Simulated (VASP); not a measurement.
# A VASP study of SiNi3 (LDA): structure first, properties next, part 2 of 7

What structure does SiNi3 take at this level, and what are its properties? The start is a computed cell from the Materials Project.

VASP 6.6.1, plane waves and PAW; the level of theory is named at each step.

So far. Step 2 (Magnetic order: ferromagnetic): The moments fall under 0.1 μB, and the mesh shows no gap. Step 3 (Magnetic order: antiferromagnetic within the cell): The energy lies +0.0 meV an atom from the first pattern, a difference of sampling, since both runs hold the same state. The moments fall under 0.1 μB, and the mesh shows no gap.

## 4. Magnetic order: antiferromagnetic, q = (0, 0, 1/2)

This step: LDA, spin-polarised from an antiferromagnetic start; plane waves and PAW (Si, Ni) (VASP 6.6.1).

System of this step: SiNi3. Symmetry: Pm-3m, No. 221, cubic system. The conventional cell has a = 3.464 Å, b = 3.464 Å, c = 3.464 Å, α = 90.00°, β = 90.00°, γ = 90.00°. Nearest to Si lie 12 Ni at 2.45 Å. Ni has 8 Ni at 2.45 Å and 4 Si at 2.45 Å nearest. Ni has 8 Ni at 2.45 Å and 4 Si at 2.45 Å nearest. Farther neighbours are not listed.

Next, a pattern with opposite moments, which needs a doubled cell; q is given in the reciprocal vectors of the primitive cell.

INCAR

```
SYSTEM = SiNi3
PREC = Accurate
ENCUT = 400
EDIFF = 1E-06
NELM = 100
ISMEAR = 1
SIGMA = 0.2
LREAL = .FALSE.
ALGO = Normal
GGA = CA
NBANDS = 46
ISPIN = 2
MAGMOM = 0 0 1 -1 1 -1 1 -1
LASPH = .TRUE.
LMAXMIX = 4
LORBIT = 11
LWAVE = .FALSE.
LCHARG = .FALSE.
KPAR = 8
ISIF = 2
```

POSCAR

```
SiNi3
1.0
    3.4637400600      0.0000000000      0.0000000000
    0.0000000000      3.4637400600      0.0000000000
    0.0000000000      0.0000000000      6.9274801200
Si Ni
2 6
Direct
    0.0000000000      0.0000000000      0.0000000000
    0.0000000000      0.0000000000      0.5000000000
    0.0000000000      0.5000000000      0.2500000000
    0.0000000000      0.5000000000      0.7500000000
    0.5000000000      0.5000000000      0.0000000000
    0.5000000000      0.5000000000      0.5000000000
    0.5000000000      0.0000000000      0.2500000000
    0.5000000000      0.0000000000      0.7500000000
```

KPOINTS

```
Automatic mesh
0
Gamma
7 7 4
0 0 0
```

PAW data sets: Si and Ni (LDA family, release 64).

Command:

```bash
$ mpirun -np 8 vasp_std
```

Log:

```text
[banner, memory and clock lines left out]
running    8 mpi-ranks, on    1 nodes
 distrk:  each k-point on    1 cores,    8 groups
 distr:  one band on    1 cores,    1 groups

 POSCAR found type information on POSCAR SiNi
 POSCAR found :  2 types and       8 ions
 [... a notice as in an earlier step ...]

 LDA part: xc-table for (Slater(with rela. corr.)+CA(PZ))
 , standard interpolation
 POSCAR, INCAR and KPOINTS ok, starting setup
 FFT: planning ... GRIDC
 FFT: planning ... GRID_SOFT
 FFT: planning ... GRID
 WAVECAR not read
 entering main loop
       N       E                     dE             d eps       ncg     rms          rms(c)
DAV:   1     0.447129294670E+03    0.44713E+03   -0.24498E+04  5528   0.166E+03
DAV:   2    -0.225189310128E+02   -0.46965E+03   -0.44668E+03  5520   0.363E+02
DAV:   3    -0.620053072177E+02   -0.39486E+02   -0.37262E+02  5886   0.133E+02
DAV:   4    -0.630520603963E+02   -0.10468E+01   -0.10417E+01  6368   0.225E+01
DAV:   5    -0.630832559691E+02   -0.31196E-01   -0.31190E-01  6912   0.324E+00    0.303E+01
DAV:   6    -0.625685982170E+02    0.51466E+00   -0.84388E+01  6316   0.116E+02    0.243E+01
DAV:   7    -0.559053018092E+02    0.66633E+01   -0.30035E+01  6250   0.690E+01    0.698E+00
DAV:   8    -0.565211352515E+02   -0.61583E+00   -0.37030E+00  7530   0.402E+01    0.934E+00
DAV:   9    -0.558229061667E+02    0.69823E+00   -0.13955E+00  6416   0.356E+01    0.209E+00
DAV:  10    -0.558035850917E+02    0.19321E-01   -0.23367E-01  6740   0.586E+00    0.719E-01
DAV:  11    -0.558040276080E+02   -0.44252E-03   -0.34798E-02  6016   0.166E+00    0.470E-01
DAV:  12    -0.558023592614E+02    0.16683E-02   -0.16078E-03  7624   0.480E-01    0.207E-01
DAV:  13    -0.558021130520E+02    0.24621E-03   -0.54108E-04  7612   0.356E-01    0.813E-02
DAV:  14    -0.558021084537E+02    0.45983E-05   -0.14200E-04  6576   0.119E-01    0.317E-02
DAV:  15    -0.558021074880E+02    0.96573E-06   -0.15787E-05  6128   0.351E-02    0.156E-02
DAV:  16    -0.558021070326E+02    0.45540E-06   -0.52060E-06  6428   0.311E-02
   1 F= -.55802107E+02 E0= -.55805646E+02  d E =0.106174E-01  mag=     0.0000
```

The job ended after 38 s (8 MPI ranks of AMD EPYC 7R43, shared host; peak memory 1.8 GiB).

Parts of OUTCAR (step 4):

```text
  LATTYP: Found a simple tetragonal cell.
 ALAT       =     3.4637400600
 C/A-ratio  =     2.0000000000

 Subroutine GETGRP returns: Found 16 space group operations
 (whereof 16 operations were pure point group operations)

The static configuration has the point symmetry D_4h.

 Found     30 irreducible k-points:

   k-points           NKPTS =     30   k-points in BZ     NKDIM =     30   number of bands    NBANDS=     46

   dimension x,y,z NGX =    24 NGY =   24 NGZ =   48
   dimension x,y,z NGXF=    48 NGYF=   48 NGZF=   96

   ENCUT  =  400.0 eV  29.40 Ry    5.42 a.u.   5.65  5.65 11.30*2*pi/ulx,y,z

   NELECT =      68.0000    total number of electrons

 E-fermi :  10.9659

 spin component 1
 k-point     1 :       0.0000    0.0000    0.0000
  band No.  band energies     occupation
    ...
     28      10.1069      1.00000
     29      10.3529      1.00006
     30      10.3545      1.00007
     31      10.4233      1.00042
     32      10.6856      1.03173
     33      11.0141      0.30236
     34      11.0141      0.30236
     35      11.0153      0.29772
     36      11.0165      0.29302
     37      14.7617     -0.00000
    ...

 k-point     2 :       0.1429    0.0000    0.0000
  band No.  band energies     occupation
    ...
     29      10.3285      1.00003
     30      10.3289      1.00003
     31      10.3562      1.00007
     32      10.5819      1.01027
     33      10.8091      0.98577
     34      11.0143      0.30145
     35      11.5271     -0.00026
     36      11.5277     -0.00026
     37      13.4372     -0.00000
     38      14.6972     -0.00000
    ...

 k-point     3 :       0.2857    0.0000    0.0000
  band No.  band energies     occupation
    ...
     29      10.0359      1.00000
     30      10.1436      1.00000
     31      10.2256      1.00000
     32      10.3709      1.00011
     33      10.4185      1.00038
     34      11.0149      0.29913
     35      12.2159     -0.00000
     36      12.7171     -0.00000
     37      12.7998     -0.00000
     38      12.8000     -0.00000
    ...

 k-point     4 :       0.4286    0.0000    0.0000
  band No.  band energies     occupation
    ...
     29       9.8043      1.00000
     30       9.8577      1.00000
     31       9.9949      1.00000
     32      10.0220      1.00000
     33      10.4206      1.00040
     34      11.0152      0.29818
     35      11.7349     -0.00000
     36      11.7825     -0.00000
     37      14.3218     -0.00000
     38      14.3219     -0.00000
    ...

  Total       -3.9944600     -3.9944600     -4.0162282      0.0000000      0.0000000      0.0000000
  in kB      -77.0021386    -77.0021386    -77.4217698      0.0000000      0.0000000      0.0000000
  external PRESSURE =     -77.1420156 kB  Pullay stress =       0.0000000 kB

  energy-cutoff  :      400.00
  volume of cell :       83.11
      direct lattice vectors                 reciprocal lattice vectors
     3.463740060  0.000000000  0.000000000     0.288705267  0.000000000  0.000000000
     0.000000000  3.463740060  0.000000000     0.000000000  0.288705267  0.000000000
     0.000000000  0.000000000  6.927480120     0.000000000  0.000000000  0.144352634

 POSITION                                       TOTAL-FORCE (eV/Angst)
 -----------------------------------------------------------------------------------
      0.00000      0.00000      0.00000         0.000000     -0.000000     -0.000009
      0.00000      0.00000      3.46374         0.000000     -0.000000     -0.000009
      0.00000      1.73187      1.73187         0.000000     -0.000000      0.000003
      0.00000      1.73187      5.19561         0.000000     -0.000000      0.000003
      1.73187      1.73187      0.00000        -0.000000      0.000000      0.000004
      1.73187      1.73187      3.46374         0.000000     -0.000000      0.000004
      1.73187      0.00000      1.73187        -0.000000     -0.000000      0.000003
      1.73187      0.00000      5.19561        -0.000000     -0.000000      0.000003
 -----------------------------------------------------------------------------------
    total drift:                                0.000000      0.000000      0.000056

  FREE ENERGIE OF THE ION-ELECTRON SYSTEM (eV)
  ---------------------------------------------------
  free  energy   TOTEN  =       -55.8021070326 eV

  energy  without entropy=      -55.8127244582  energy(sigma->0) =      -55.80564617

 total charge
# of ion       s       p       d       tot
------------------------------------------
    1        0.735   0.842   0.000   1.577
    2        0.735   0.842   0.000   1.577
    3        0.505   0.608   8.445   9.558
    4        0.505   0.608   8.445   9.558
    5        0.506   0.608   8.444   9.558
    6        0.506   0.608   8.444   9.558
    7        0.505   0.608   8.445   9.558
    8        0.505   0.608   8.445   9.558
--------------------------------------------------
tot          4.503   5.333  50.667  60.503

 magnetization (x)
# of ion       s       p       d       tot
------------------------------------------
    1        0.000   0.000   0.000   0.000
    2       -0.000  -0.000   0.000  -0.000
    3        0.000   0.000   0.000   0.000
    4       -0.000  -0.000  -0.000  -0.000
    5        0.000   0.000   0.000   0.000
    6       -0.000  -0.000  -0.000  -0.000
    7        0.000   0.000   0.000   0.000
    8       -0.000  -0.000  -0.000  -0.000
--------------------------------------------------
tot          0.000   0.000   0.000   0.000

[... 6 further parts left out ...]
```

This step gave:

```
electrons               : 68
bands                   : 46
irreducible k-points    : 30
symmetry operations     : 8
free energy (TOTEN)     : -55.8021 eV
energy at zero smearing : -55.8056 eV
pressure                : -7.714 GPa
```

The spin moment in the PAW sphere vanishes on all atoms.

The energy lies +0.4 meV an atom from the first pattern, a difference of sampling, since both runs hold the same state. The moments fall under 0.1 μB, and the mesh shows no gap.

## 5. Magnetic order: antiferromagnetic, q = (1/2, 1/2, 1/2)

Next, a pattern with opposite moments, which needs a doubled cell; q is given in the reciprocal vectors of the primitive cell.

INCAR is that of step 4.

POSCAR

```
SiNi3
1.0
    6.9274801200      0.0000000000      0.0000000000
    3.4637400600      3.4637400600      0.0000000000
    3.4637400600      0.0000000000      3.4637400600
Si Ni
2 6
Direct
    0.0000000000      0.0000000000      0.0000000000
    0.5000000000      0.0000000000      0.0000000000
    0.5000000000      0.5000000000      0.5000000000
    0.0000000000      0.5000000000      0.5000000000
    0.0000000000      0.5000000000      0.0000000000
    0.5000000000      0.5000000000      0.0000000000
    0.0000000000      0.0000000000      0.5000000000
    0.5000000000      0.0000000000      0.5000000000
```

KPOINTS

```
Automatic mesh
0
Gamma
7 7 7
0 0 0
```

Command:

```bash
$ mpirun -np 8 vasp_std
```

Log:

```text
[... set-up lines as in an earlier step ...]
 entering main loop
       N       E                     dE             d eps       ncg     rms          rms(c)
DAV:   1     0.445795474553E+03    0.44580E+03   -0.24488E+04  8096   0.166E+03
DAV:   2    -0.230729662395E+02   -0.46887E+03   -0.44639E+03  8096   0.362E+02
DAV:   3    -0.620796126142E+02   -0.39007E+02   -0.36936E+02  8618   0.132E+02
DAV:   4    -0.630997046385E+02   -0.10201E+01   -0.10154E+01  9294   0.221E+01
DAV:   5    -0.631305233801E+02   -0.30819E-01   -0.30812E-01  9994   0.323E+00    0.302E+01
DAV:   6    -0.626267197494E+02    0.50380E+00   -0.84497E+01  9062   0.116E+02    0.241E+01
DAV:   7    -0.559390602411E+02    0.66877E+01   -0.27085E+01  9276   0.658E+01    0.621E+00
DAV:   8    -0.558378184738E+02    0.10124E+00   -0.13803E+00  9808   0.721E+00    0.227E+00
DAV:   9    -0.558018474145E+02    0.35971E-01   -0.12862E-01  9666   0.363E+00    0.948E-01
DAV:  10    -0.558004524530E+02    0.13950E-02   -0.11229E-02  9576   0.959E-01    0.669E-01
DAV:  11    -0.557970586573E+02    0.33938E-02   -0.53862E-03 14526   0.110E+00    0.176E-01
DAV:  12    -0.557971113646E+02   -0.52707E-04   -0.74748E-04 10468   0.280E-01    0.906E-02
DAV:  13    -0.557970958183E+02    0.15546E-04   -0.42348E-05  9066   0.578E-02    0.426E-02
DAV:  14    -0.557970903693E+02    0.54490E-05   -0.69723E-06  9464   0.265E-02    0.210E-02
DAV:  15    -0.557970895479E+02    0.82140E-06   -0.25740E-06  6994   0.193E-02
   1 F= -.55797090E+02 E0= -.55801011E+02  d E =0.117631E-01  mag=     0.0000
```

Run time: 55 s. Hardware: 8 MPI ranks; peak memory 2.1 GiB.

From OUTCAR (step 5):

```text
   k-points           NKPTS =     44   k-points in BZ     NKDIM =     44   number of bands    NBANDS=     46

   ENCUT  =  400.0 eV  29.40 Ry    5.42 a.u.  11.30  7.99  7.99*2*pi/ulx,y,z

   NELECT =      68.0000    total number of electrons

 E-fermi :  10.9802

 spin component 1
 k-point     1 :       0.0000    0.0000    0.0000
  band No.  band energies     occupation
    ...
     31      10.5588      1.00558
     32      10.6858      1.02887
     33      10.7702      1.02956
     34      10.7702      1.02956
     35      10.7702      1.02956
     36      11.0165      0.34922
     37      11.0165      0.34922
     38      11.0165      0.34921
     39      12.3570     -0.00000
     40      15.1760      0.00000
    ...

 k-point     2 :       0.1429    0.0000    0.0000
  band No.  band energies     occupation
    ...
     32      10.5972      1.01042
     33      10.7761      1.02714
     34      10.8355      0.96784
     35      10.8355      0.96783
     36      10.9656      0.56139
     37      11.3200     -0.01860
     38      11.3200     -0.01860
     39      12.6541     -0.00000
     40      15.2745      0.00000
     41      15.2745      0.00000
    ...

  Total       -4.0182454     -4.0182454     -4.0182454     -0.0005271     -0.0005271     -0.0005271
  in kB      -77.4606555    -77.4606555    -77.4606555     -0.0101614     -0.0101614     -0.0101614
  external PRESSURE =     -77.4606555 kB  Pullay stress =       0.0000000 kB

 POSITION                                       TOTAL-FORCE (eV/Angst)
 -----------------------------------------------------------------------------------
      0.00000      0.00000      0.00000        -0.000000     -0.000000     -0.000000
      3.46374      0.00000      0.00000         0.000000      0.000000     -0.000000
      6.92748      1.73187      1.73187         0.000000     -0.000000      0.000000
      3.46374      1.73187      1.73187         0.000000      0.000000     -0.000000
      1.73187      1.73187      0.00000        -0.000000      0.000000      0.000000
      5.19561      1.73187      0.00000        -0.000000      0.000000      0.000000
      1.73187      0.00000      1.73187        -0.000000     -0.000000     -0.000000
      5.19561      0.00000      1.73187        -0.000000     -0.000000      0.000000
 -----------------------------------------------------------------------------------
    total drift:                               -0.000000     -0.000000     -0.000000

  FREE ENERGIE OF THE ION-ELECTRON SYSTEM (eV)
  ---------------------------------------------------
  free  energy   TOTEN  =       -55.7970895479 eV

  energy  without entropy=      -55.8088526853  energy(sigma->0) =      -55.80101059

 magnetization (x)
# of ion       s       p       d       tot
------------------------------------------
    1       -0.000   0.000   0.000  -0.000
    2        0.000  -0.000   0.000   0.000
    3       -0.000  -0.000  -0.000  -0.000
    4        0.000   0.000   0.000   0.000
    5       -0.000  -0.000  -0.000  -0.000
    6        0.000   0.000   0.000   0.000
    7       -0.000  -0.000  -0.000  -0.000
    8        0.000   0.000   0.000   0.000
--------------------------------------------------
tot          0.000   0.000   0.000   0.000

[... 1 part as in an earlier step ...]

[... 14 further parts left out ...]
```

This step gave:

```
SCF cycles              : 15
irreducible k-points    : 44
symmetry operations     : 12
free energy (TOTEN)     : -55.7971 eV
energy at zero smearing : -55.8010 eV
Fermi energy            : 10.98 eV
pressure                : -7.746 GPa
```

The energy lies +1.0 meV an atom from the first pattern, a difference of sampling, since both runs hold the same state. The moments fall under 0.1 μB, and the mesh shows no gap.

(Continued in part 3 of 7.)

[Lines on the potential files, build, host, timing and source positions are cut from VASP's logs without a mark.]

[Logs are printed without paths, hosts, clocks, repeated set-up lines and the standing remarks that a program may print on its own settings, such as how far it seeks lower states.]

[Hosts, paths, dates, database ids (printed as entryN), source tags and the programs' standing remarks are cut or masked in the printed files.]

[A measured line is paired with the nearest computed mode of its activity, which favours agreement.]

[In band tables of VASP the shares of atoms and orbitals are scaled to a sum of 1 inside the atoms' spheres.]
